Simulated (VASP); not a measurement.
OSZICAR of a VASP run for the elastic constants of P by finite differences (IBRION = 6: each ionic step after the first is a displaced or strained copy of the cell, which was relaxed beforehand in the diamond structure, space group Fd-3m):

### OSZICAR
```
...
DAV:   3    -0.104592087600E+02    0.50816E-02   -0.15186E-02  2437   0.693E-01    0.110E-01
DAV:   4    -0.104592009845E+02    0.77755E-05   -0.23012E-04  2787   0.127E-01    0.588E-02
DAV:   5    -0.104592000801E+02    0.90443E-06   -0.11012E-05  2980   0.276E-02    0.104E-02
DAV:   6    -0.104592009524E+02   -0.87233E-06   -0.29174E-07  2804   0.476E-03    0.380E-03
DAV:   7    -0.104592010253E+02   -0.72832E-07   -0.29144E-08  1302   0.138E-03
   5 F= -.10459201E+02 E0= -.10459210E+02  d E =0.264442E-04
       N       E                     dE             d eps       ncg     rms          rms(c)
DAV:   1    -0.104746416066E+02   -0.15441E-01   -0.61777E-01  2416   0.470E+00    0.702E-01
DAV:   2    -0.104635318379E+02    0.11110E-01   -0.23030E-02  2541   0.109E+00    0.373E-01
DAV:   3    -0.104593138475E+02    0.42180E-02   -0.14278E-02  2404   0.661E-01    0.117E-01
DAV:   4    -0.104593432564E+02   -0.29409E-04   -0.19085E-04  2813   0.114E-01    0.652E-02
DAV:   5    -0.104594007334E+02   -0.57477E-04   -0.85737E-06  2924   0.233E-02    0.154E-02
DAV:   6    -0.104594255157E+02   -0.24782E-04   -0.85370E-07  2819   0.725E-03    0.226E-03
DAV:   7    -0.104594290995E+02   -0.35838E-05   -0.26193E-08  1294   0.141E-03    0.433E-04
DAV:   8    -0.104594292864E+02   -0.18685E-06   -0.60087E-09  1213   0.568E-04    0.292E-04
DAV:   9    -0.104594292524E+02    0.33981E-07   -0.81780E-10  1195   0.255E-04
   6 F= -.10459429E+02 E0= -.10459415E+02  d E =-.431360E-04
       N       E                     dE             d eps       ncg     rms          rms(c)
DAV:   1    -0.104763299810E+02   -0.16901E-01   -0.75243E-01  2393   0.513E+00    0.773E-01
DAV:   2    -0.104642507923E+02    0.12079E-01   -0.24137E-02  2581   0.110E+00    0.423E-01
DAV:   3    -0.104592059497E+02    0.50448E-02   -0.14736E-02  2386   0.682E-01    0.109E-01
DAV:   4    -0.104591997887E+02    0.61609E-05   -0.23555E-04  2761   0.127E-01    0.512E-02
DAV:   5    -0.104592005217E+02   -0.73298E-06   -0.10022E-05  2931   0.266E-02    0.103E-02
DAV:   6    -0.104592009707E+02   -0.44896E-06   -0.26805E-07  2709   0.414E-03    0.332E-03
DAV:   7    -0.104592010271E+02   -0.56388E-07   -0.20713E-08  1259   0.121E-03
   7 F= -.10459201E+02 E0= -.10459210E+02  d E =0.264255E-04
       N       E                     dE             d eps       ncg     rms          rms(c)
DAV:   1    -0.104678363869E+02   -0.86354E-02   -0.47957E-01  6707   0.431E+00    0.584E-01
DAV:   2    -0.104630760475E+02    0.47603E-02   -0.22005E-02  7858   0.117E+00    0.273E-01
DAV:   3    -0.104606869931E+02    0.23891E-02   -0.61516E-03  8226   0.486E-01    0.102E-01
DAV:   4    -0.104606543273E+02    0.32666E-04   -0.44142E-04  7537   0.160E-01    0.403E-02
DAV:   5    -0.104606461427E+02    0.81845E-05   -0.23703E-05  9084   0.332E-02    0.139E-02
DAV:   6    -0.104606449520E+02    0.11908E-05   -0.21108E-06  7304   0.995E-03    0.332E-03
DAV:   7    -0.104606446634E+02    0.28859E-06   -0.91921E-08  4485   0.261E-03    0.131E-03
DAV:   8    -0.104606447018E+02   -0.38459E-07   -0.12911E-08  3512   0.881E-04
   8 F= -.10460645E+02 E0= -.10460598E+02  d E =-.140258E-03
       N       E                     dE             d eps       ncg     rms          rms(c)
DAV:   1    -0.104746926967E+02   -0.14048E-01   -0.50058E-01  6895   0.442E+00    0.826E-01
DAV:   2    -0.104645559415E+02    0.10137E-01   -0.36467E-02  7868   0.146E+00    0.297E-01
DAV:   3    -0.104606845826E+02    0.38714E-02   -0.11943E-02  8718   0.714E-01    0.935E-02
DAV:   4    -0.104606584670E+02    0.26116E-04   -0.12757E-03  7103   0.266E-01    0.521E-02
DAV:   5    -0.104606449392E+02    0.13528E-04   -0.81619E-05  9235   0.587E-02    0.119E-02
DAV:   6    -0.104606445957E+02    0.34356E-06   -0.43117E-06  7509   0.156E-02    0.538E-03
DAV:   7    -0.104606447676E+02   -0.17194E-06   -0.52771E-07  7380   0.600E-03    0.289E-03
DAV:   8    -0.104606447618E+02    0.58374E-08   -0.20099E-08  3560   0.108E-03
   9 F= -.10460645E+02 E0= -.10460598E+02  d E =-.140301E-03
       N       E                     dE             d eps       ncg     rms          rms(c)
DAV:   1    -0.104497279513E+02    0.10917E-01   -0.43717E-01  7053   0.403E+00    0.525E-01
DAV:   2    -0.104518385080E+02   -0.21106E-02   -0.23236E-02  8052   0.117E+00    0.216E-01
DAV:   3    -0.104557596304E+02   -0.39211E-02   -0.52042E-03  8989   0.477E-01    0.755E-02
DAV:   4    -0.104582223605E+02   -0.24627E-02   -0.91398E-04  7497   0.211E-01    0.311E-02
DAV:   5    -0.104600997526E+02   -0.18774E-02   -0.22459E-04  9179   0.995E-02    0.114E-02
DAV:   6    -0.104604621298E+02   -0.36238E-03   -0.29590E-05  7186   0.394E-02    0.488E-03
DAV:   7    -0.104606256729E+02   -0.16354E-03   -0.19188E-06  9651   0.993E-03    0.213E-03
DAV:   8    -0.104606317430E+02   -0.60702E-05   -0.18697E-07  5787   0.345E-03    0.110E-03
DAV:   9    -0.104606440751E+02   -0.12332E-04   -0.15790E-08  3502   0.103E-03    0.188E-04
DAV:  10    -0.104606444882E+02   -0.41319E-06   -0.22509E-09  3448   0.445E-04    0.106E-04
DAV:  11    -0.104606446476E+02   -0.15933E-06   -0.42669E-10  3432   0.198E-04    0.322E-05
DAV:  12    -0.104606447102E+02   -0.62654E-07   -0.10320E-10  3417   0.958E-05
  10 F= -.10460645E+02 E0= -.10460598E+02  d E =-.140275E-03
       N       E                     dE             d eps       ncg     rms          rms(c)
DAV:   1    -0.104748980141E+02   -0.14253E-01   -0.53174E-01  7237   0.442E+00    0.823E-01
DAV:   2    -0.104645255804E+02    0.10372E-01   -0.35234E-02  7958   0.144E+00    0.293E-01
DAV:   3    -0.104606777656E+02    0.38478E-02   -0.12160E-02  8734   0.719E-01    0.927E-02
DAV:   4    -0.104606571625E+02    0.20603E-04   -0.12793E-03  7121   0.267E-01    0.519E-02
DAV:   5    -0.104606454230E+02    0.11739E-04   -0.86030E-05  9093   0.607E-02    0.105E-02
DAV:   6    -0.104606445682E+02    0.85486E-06   -0.66841E-06  7566   0.187E-02    0.458E-03
DAV:   7    -0.104606447591E+02   -0.19095E-06   -0.67194E-07  7359   0.674E-03    0.330E-03
DAV:   8    -0.104606447352E+02    0.23945E-07   -0.51478E-08  3597   0.165E-03
  11 F= -.10460645E+02 E0= -.10460598E+02  d E =-.140321E-03
       N       E                     dE             d eps       ncg     rms          rms(c)
DAV:   1    -0.104688137430E+02   -0.81690E-02   -0.44325E-01  7402   0.398E+00    0.533E-01
DAV:   2    -0.104646913343E+02    0.41224E-02   -0.21820E-02  8097   0.113E+00    0.215E-01
DAV:   3    -0.104614613186E+02    0.32300E-02   -0.53091E-03  9045   0.485E-01    0.780E-02
DAV:   4    -0.104609251103E+02    0.53621E-03   -0.99868E-04  7470   0.219E-01    0.303E-02
DAV:   5    -0.104606862979E+02    0.23881E-03   -0.22320E-04  9186   0.985E-02    0.124E-02
DAV:   6    -0.104606589112E+02    0.27387E-04   -0.26518E-05  7216   0.375E-02    0.390E-03
DAV:   7    -0.104606447226E+02    0.14189E-04   -0.24816E-06  9266   0.108E-02    0.163E-03
DAV:   8    -0.104606447008E+02    0.21803E-07   -0.23360E-07  6303   0.380E-03
  12 F= -.10460645E+02 E0= -.10460598E+02  d E =-.140299E-03
       N       E                     dE             d eps       ncg     rms          rms(c)
DAV:   1    -0.104750120122E+02   -0.14367E-01   -0.51826E-01  7432   0.433E+00    0.816E-01
DAV:   2    -0.104645130625E+02    0.10499E-01   -0.34543E-02  8260   0.142E+00    0.295E-01
DAV:   3    -0.104606771090E+02    0.38360E-02   -0.12175E-02  8766   0.718E-01    0.918E-02
DAV:   4    -0.104606565939E+02    0.20515E-04   -0.12732E-03  7111   0.266E-01    0.530E-02
DAV:   5    -0.104606452849E+02    0.11309E-04   -0.83228E-05  9031   0.600E-02    0.110E-02
DAV:   6    -0.104606445676E+02    0.71722E-06   -0.55003E-06  7733   0.172E-02    0.504E-03
DAV:   7    -0.104606447478E+02   -0.18012E-06   -0.60345E-07  7403   0.637E-03    0.308E-03
DAV:   8    -0.104606447366E+02    0.11210E-07   -0.27404E-08  3594   0.126E-03
  13 F= -.10460645E+02 E0= -.10460598E+02  d E =-.140305E-03
       N       E                     dE             d eps       ncg     rms          rms(c)
DAV:   1    -0.104550241166E+02    0.56206E-02   -0.34173E-01  4261   0.365E+00    0.309E-01
DAV:   2    -0.104564080391E+02   -0.13839E-02   -0.15892E-02  5001   0.999E-01    0.161E-01
DAV:   3    -0.104577579577E+02   -0.13499E-02   -0.27632E-03  5227   0.358E-01    0.426E-02
DAV:   4    -0.104590080594E+02   -0.12501E-02   -0.95491E-04  4974   0.211E-01    0.116E-02
DAV:   5    -0.104592401465E+02   -0.23209E-03   -0.92576E-05  4230   0.712E-02    0.471E-03
DAV:   6    -0.104592864143E+02   -0.46268E-04   -0.26360E-06  5290   0.124E-02    0.192E-03
DAV:   7    -0.104593230400E+02   -0.36626E-04   -0.45793E-07  4778   0.473E-03    0.301E-04
DAV:   8    -0.104593239472E+02   -0.90717E-06   -0.28274E-08  2141   0.139E-03    0.177E-04
DAV:   9    -0.104593242984E+02   -0.35120E-06   -0.28624E-09  2073   0.498E-04    0.650E-05
DAV:  10    -0.104593243094E+02   -0.11055E-07   -0.50352E-10  2052   0.211E-04
  14 F= -.10459324E+02 E0= -.10459223E+02  d E =-.302712E-03
       N       E                     dE             d eps       ncg     rms          rms(c)
DAV:   1    -0.104583532211E+02    0.97108E-03   -0.28106E-01  3936   0.333E+00    0.226E-01
DAV:   2    -0.104593643483E+02   -0.10111E-02   -0.10653E-02  5497   0.849E-01    0.684E-02
DAV:   3    -0.104593307364E+02    0.33612E-04   -0.86954E-05  4700   0.690E-02    0.305E-02
DAV:   4    -0.104593251642E+02    0.55722E-05   -0.23260E-05  5174   0.325E-02    0.753E-03
DAV:   5    -0.104593243061E+02    0.85804E-06   -0.43494E-06  5121   0.136E-02    0.303E-03
DAV:   6    -0.104593243194E+02   -0.13241E-07   -0.30092E-07  4067   0.433E-03
  15 F= -.10459324E+02 E0= -.10459223E+02  d E =-.302790E-03
```

Problem. Which electronic solver shows in the log?

Solution. It is blocked Davidson (ALGO = Normal, or the opening steps of other solvers). The INCAR had ALGO = Normal.

Problem. Can the final energy be trusted as converged?

Solution. Self-consistency was reached, but the last energy belongs to a cell with one atom displaced, not to the relaxed crystal. The run used EDIFF = 1E-7, NELM = 100 (PBEsol GGA, plane waves, VASP's PBE PAW potentials (set 64)).

The structure was generated: P was put into the diamond type (Fd-3m), which is hypothetical for it and came out mechanically unstable (C44 is negative, and C11 is below C12). It was relaxed first, which changed the volume by +29 %.
